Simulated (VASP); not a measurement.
# Cs3SeBr (Pm-3m) in VASP: single point with LDA

Aim: the single point of Cs3SeBr with LDA.

All numbers are computed with VASP 6.6.1; they aren't measurements. Logs are shortened: lines on timing, memory, paths and dates and some standing lists are left out, and cuts for length are marked.

## (1) The crystal as given

The structure is cubic, space group Pm-3m (No. 221). Conventional cell: a = 6.012 Å, b = 6.012 Å, c = 6.012 Å, α = 90.00°, β = 90.00°, γ = 90.00°. Cs (site symmetry 4/mmm) has 2 Se at 3.01 Å as nearest neighbours. Br (site symmetry m-3m) has 12 Cs at 4.25 Å as nearest neighbours. Around Se (site symmetry m-3m) lie 6 Cs at 3.01 Å.

The cell was built by a generator and needn't be a form met in nature.

## (2) Single point, LDA

Input file INCAR:

```
  PREC = Accurate
  ENCUT = 520
  EDIFF = 1E-6
  ISMEAR = 0
  SIGMA = 0.1
  LREAL = F
  LASPH = T
  NELM = 100
  ALGO = Normal
  ISIF = 2
  LWAVE = F
  LCHARG = F
  NBANDS = 28
```

Input file KPOINTS:

```
Automatic mesh
0
Gamma
  4 4 4
```

Input file POSCAR:

```
Cs3SeBr
1.0
    6.0116900000      0.0000000000      0.0000000000
    0.0000000000      6.0116900000      0.0000000000
    0.0000000000      0.0000000000      6.0116900000
Cs Br Se
3 1 1
Direct
    0.0000000000      0.0000000000      0.5000000000
    0.0000000000      0.5000000000      0.0000000000
    0.5000000000      0.0000000000      0.0000000000
    0.5000000000      0.5000000000      0.5000000000
    0.0000000000      0.0000000000      0.0000000000
```

Potentials or basis: VASP PAW LDA potentials, release 64 (Cs_sv, Br, Se).

On the command line:

```bash
> cat potpaw_LDA.64/Cs_sv/POTCAR potpaw_LDA.64/Br/POTCAR potpaw_LDA.64/Se/POTCAR > POTCAR
> mpirun -np 1 vasp_std > vasp.out
```

OUTCAR:

```text
PREC = Accurate
   ENCUT = 520
   EDIFF = 1E-6
   ISMEAR = 0
   LREAL = F
   LASPH = T
   NELM = 100
   ISIF = 2

 ion  position               nearest neighbor table
   1  0.000  0.000  0.500-
   2  0.000  0.500  0.000-
   3  0.500  0.000  0.000-
   4  0.500  0.500  0.500-
   5  0.000  0.000  0.000-

  LATTYP: Found a simple cubic cell.
 ALAT       =     6.0116900000

  Lattice vectors:

 A1 = (   6.0116900000,   0.0000000000,   0.0000000000)
 A2 = (   0.0000000000,   6.0116900000,   0.0000000000)
 A3 = (   0.0000000000,   0.0000000000,   6.0116900000)

Analysis of symmetry for initial positions (statically):
=====================================================================
 Subroutine PRICEL returns:
 Original cell was already a primitive cell.

 Routine SETGRP: Setting up the symmetry group for a
 simple cubic supercell.

 Subroutine GETGRP returns: Found 48 space group operations
 (whereof 48 operations were pure point group operations)
 out of a pool of 48 trial point group operations.

The static configuration has the point symmetry O_h .

Analysis of symmetry for dynamics (positions and initial velocities):
=====================================================================
 Subroutine PRICEL returns:
 Original cell was already a primitive cell.

 Routine SETGRP: Setting up the symmetry group for a
 simple cubic supercell.

 Subroutine GETGRP returns: Found 48 space group operations
 (whereof 48 operations were pure point group operations)
 out of a pool of 48 trial point group operations.

The dynamic configuration has the point symmetry O_h .

 Subroutine INISYM returns: Found 48 space group operations
 (whereof 48 operations are pure point group operations),
 and found     1 'primitive' translations

----------------------------------------------------------------------------------------

                                     Primitive cell

  volume of cell :     217.2650

  direct lattice vectors                    reciprocal lattice vectors
     6.011690000  0.000000000  0.000000000     0.166342576  0.000000000  0.000000000
     0.000000000  6.011690000  0.000000000     0.000000000  0.166342576  0.000000000
     0.000000000  0.000000000  6.011690000     0.000000000  0.000000000  0.166342576

  length of vectors
     6.011690000  6.011690000  6.011690000     0.166342576  0.166342576  0.166342576

  position of ions in fractional coordinates (direct lattice)
     0.000000000  0.000000000  0.500000000
     0.000000000  0.500000000  0.000000000
     0.500000000  0.000000000  0.000000000
     0.500000000  0.500000000  0.500000000
     0.000000000  0.000000000  0.000000000

  ion indices of the primitive-cell ions
   primitive index   ion index
                 1           1
                 2           2
                 3           3
                 4           4
                 5           5

----------------------------------------------------------------------------------------

 KPOINTS: Automatic mesh

Automatic generation of k-mesh.
 Grid dimensions read from file:
 generate k-points for:    4    4    4

 Generating k-lattice:

  Cartesian coordinates                     Fractional coordinates (reciprocal lattice)
     0.041585644  0.000000000  0.000000000     0.250000000  0.000000000  0.000000000
     0.000000000  0.041585644  0.000000000     0.000000000  0.250000000  0.000000000
     0.000000000  0.000000000  0.041585644     0.000000000  0.000000000  0.250000000

  Length of vectors
     0.041585644  0.041585644  0.041585644

  Shift w.r.t. Gamma in fractional coordinates (k-lattice)
     0.000000000  0.000000000  0.000000000

 Subroutine IBZKPT returns following result:
 ===========================================

 Found     10 irreducible k-points:

 Following reciprocal coordinates:
            Coordinates               Weight
  0.000000  0.000000  0.000000      1.000000
  0.250000  0.000000  0.000000      6.000000
  0.500000  0.000000  0.000000      3.000000
  0.250000  0.250000  0.000000     12.000000
  0.500000  0.250000  0.000000     12.000000
  0.500000  0.500000  0.000000      3.000000
  0.250000  0.250000  0.250000      8.000000
  0.500000  0.250000  0.250000     12.000000
  0.500000  0.500000  0.250000      6.000000
  0.500000  0.500000  0.500000      1.000000
   k-points           NKPTS =     10   k-points in BZ     NKDIM =     10   number of bands    NBANDS=     28
   number of dos      NEDOS =    301   number of ions     NIONS =      5
   total plane-waves  NPLWV = 110592
   dimension x,y,z NGX =    48 NGY =   48 NGZ =   48
   dimension x,y,z NGXF=    96 NGYF=   96 NGZF=   96
   ions per type =               3   1   1
   NGX,Y,Z   is equivalent  to a cutoff of  13.27, 13.27, 13.27 a.u.
   NGXF,Y,Z  is equivalent  to a cutoff of  26.55, 26.55, 26.55 a.u.
 SYSTEM =  unknown system
   PREC   = accura    normal or accurate (medium, high low for compatibility)
   ISTART =      0    job   : 0-new  1-cont  2-samecut
   ICHARG =      2    charge: 1-file 2-atom 10-const
   ISPIN  =      1    spin polarized calculation?
   LNONCOLLINEAR =      F non collinear calculations
   LSORBIT =      F    spin-orbit coupling
   LASPH  =      T    aspherical Exc in radial PAW
   ENCUT  =  520.0 eV  38.22 Ry    6.18 a.u.  11.18 11.18 11.18*2*pi/ulx,y,z
   NELM   =    100;   NELMIN=  2; NELMDL= -5     # of ELM steps
   EDIFF  = 0.1E-05   stopping-criterion for ELM
   LREAL  =      F    real-space projection
   EDIFFG = 0.1E-04   stopping-criterion for IOM
   NSW    =      0    number of steps for IOM
   IBRION =     -1    ionic relax: 0-MD 1-quasi-New 2-CG
   NFREE  =      0    steps in history (QN), initial steepest desc. (CG)
   ISIF   =      2    stress and relaxation
   ISYM   =      2    0-nonsym 1-usesym 2-fastsym
   POTIM  = 0.5000    time-step for ionic-motion
   TEBEG  =    0.0;   TEEND  =   0.0 temperature during run
   PSTRESS=    0.0 pullay stress
   NELECT =      40.0000    total number of electrons
   NUPDOWN=      -1.0000    fix difference up-down
   EMIN   =  10.00;   EMAX   =-10.00  energy-range for DOS
   EFERMI =   0.00;   METHOD = LEGACY
   ISMEAR =     0;   SIGMA  =   0.10  broadening in eV -4-tet -1-fermi 0-gaus
   EFERMI_NEDOS =   21; number of points for ismear=-14 and -15
   IALGO  =     38    algorithm
   IMIX   =      4    mixing-type and parameters
     AMIX     =   0.40;   BMIX     =  1.00
     AMIX_MAG =   1.60;   BMIX_MAG =  1.00
  volume/ion in A,a.u.               =      43.45       293.24
  Fermi-wavevector in a.u.,A,eV,Ry     =   0.931319  1.759937 11.801071  0.867354
  Thomas-Fermi vector in A             =   2.057799
   LORBIT       =      0    0 simple, 1 ext, 2 COOP (PROOUT), +10 PAW based schemes
   GGA     = CA    functional components
   LHFCALC =     F    Hartree Fock is set to
   AEXX    =    0.0000 exact exchange contribution
   IVDW    =     0    specifies the selected vdW correction
   LEPSILON=     F    determine dielectric tensor
   LRPA    =     F    only Hartree local field effects (RPA)
 non-spin polarized calculation
 Gauss-broadening in eV      SIGMA  =   0.10
  energy-cutoff  :      520.00
  volume of cell :      217.26
 maximum number of plane-waves:      5904
 NGX is ok and might be reduce to    48
   NGX = 23   NGY = 23   NGZ = 23

 number of electron      39.9999991 magnetization

 Free energy of the ion-electron system (eV)
  ---------------------------------------------------
  ext. energy  EPLUGINS =         0.00000000
  ---------------------------------------------------
  free energy    TOTEN  =       -13.82110422 eV

  energy without entropy =      -13.81880902  energy(sigma->0) =      -13.81995662

 E-fermi :   2.3492     XC(G=0):  -7.8987

 val. band max:        2.2678932417   @ k =   0.0000   0.0000   0.0000
 cond. band min:       2.3696638669   @ k =   0.0000   0.0000   0.0000
 fundamental gap:      0.1017706252
 Fermi energy:         2.3492389355

 k-point     1 :       0.0000    0.0000    0.0000
  band No.  band energies     occupation
      1     -20.1879      2.00000
      2     -19.9853      2.00000
      3     -19.9853      2.00000
      4     -13.0694      2.00000
      5      -9.4818      2.00000
      6      -7.7246      2.00000
[... 20 lines left out ...]
     27       6.8647      0.00000
     28       6.8647      0.00000

 k-point     2 :       0.2500    0.0000    0.0000
  band No.  band energies     occupation
      1     -20.1619      2.00000
      2     -20.0094      2.00000
      3     -19.9850      2.00000
      4     -13.0714      2.00000
      5      -9.8019      2.00000
      6      -7.6548      2.00000
[... 20 lines left out ...]
     27       6.2726      0.00000
     28       7.1733      0.00000

 k-point     3 :       0.5000    0.0000    0.0000
  band No.  band energies     occupation
      1     -20.1215      2.00000
      2     -20.0478      2.00000
      3     -19.9847      2.00000
      4     -13.0733      2.00000
      5     -10.0309      2.00000
      6      -7.5638      2.00000
[... 20 lines left out ...]
     27       5.7405      0.00000
     28       6.2426      0.00000

 k-point     4 :       0.2500    0.2500    0.0000
  band No.  band energies     occupation
      1     -20.1383      2.00000
      2     -20.0163      2.00000
      3     -19.9988      2.00000
      4     -13.0723      2.00000
      5     -10.0674      2.00000
      6      -7.5805      2.00000
[... 144 lines left out ...]
     27       5.8453      0.00000
     28       6.1519      0.00000

 k-point     9 :       0.5000    0.5000    0.2500
  band No.  band energies     occupation
      1     -20.0498      2.00000
      2     -20.0464      2.00000
      3     -20.0464      2.00000
      4     -13.0705      2.00000
      5     -10.6654      2.00000
      6      -7.4452      2.00000
[... 20 lines left out ...]
     27       6.3063      0.00000
     28       6.3673      0.00000

 k-point    10 :       0.5000    0.5000    0.5000
  band No.  band energies     occupation
      1     -20.0460      2.00000
      2     -20.0460      2.00000
      3     -20.0460      2.00000
      4     -13.0679      2.00000
      5     -10.8351      2.00000
      6      -7.4641      2.00000
[... 20 lines left out ...]
     27       5.9830      0.00000
     28       6.9919      0.00000

------------------------ aborting loop because EDIFF is reached ----------------------------------------

  FORCE on cell =-STRESS in cart. coord.  units (eV):
  Direction    XX          YY          ZZ          XY          YZ          ZX
  --------------------------------------------------------------------------------------
  -------------------------------------------------------------------------------------
  Total        7.9786879      7.9786879      7.9786879      0.0000000      0.0000000     -0.0000000
  in kB       58.8372449     58.8372449     58.8372449      0.0000000      0.0000000     -0.0000000
  external PRESSURE =      58.8372449 kB  Pullay stress =       0.0000000 kB

 VOLUME and BASIS-vectors are now :
 -----------------------------------------------------------------------------
  energy-cutoff  :      520.00
  volume of cell :      217.26
      direct lattice vectors                 reciprocal lattice vectors
     6.011690000  0.000000000  0.000000000     0.166342576  0.000000000  0.000000000
     0.000000000  6.011690000  0.000000000     0.000000000  0.166342576  0.000000000
     0.000000000  0.000000000  6.011690000     0.000000000  0.000000000  0.166342576

 POSITION                                       TOTAL-FORCE (eV/Angst)
 -----------------------------------------------------------------------------------
      0.00000      0.00000      3.00584         0.000000      0.000000      0.000000
      0.00000      3.00584      0.00000         0.000000      0.000000      0.000000
      3.00584      0.00000      0.00000         0.000000      0.000000      0.000000
      3.00584      3.00584      3.00584         0.000000      0.000000      0.000000
      0.00000      0.00000      0.00000         0.000000      0.000000      0.000000
 -----------------------------------------------------------------------------------
    total drift:                                0.000000     -0.000000      0.000000

  FREE ENERGIE OF THE ION-ELECTRON SYSTEM (eV)
  ---------------------------------------------------
  free  energy   TOTEN  =       -13.8211042180 eV

  energy  without entropy=      -13.8188090158  energy(sigma->0) =      -13.81995662
```

Wall time 48 s (1 thread of Intel Xeon Platinum 8488C (Sapphire Rapids), shared host); peak memory 0.28 GiB.

What came out:

| Quantity | Value |
| --- | --- |
| Free energy | -13.8211 eV |
| Pressure | 5.9 GPa |
| Band gap on the k mesh | 0.10 eV, direct |

Caveat: spin-orbit coupling is left out, which moves the levels of the heavy elements.
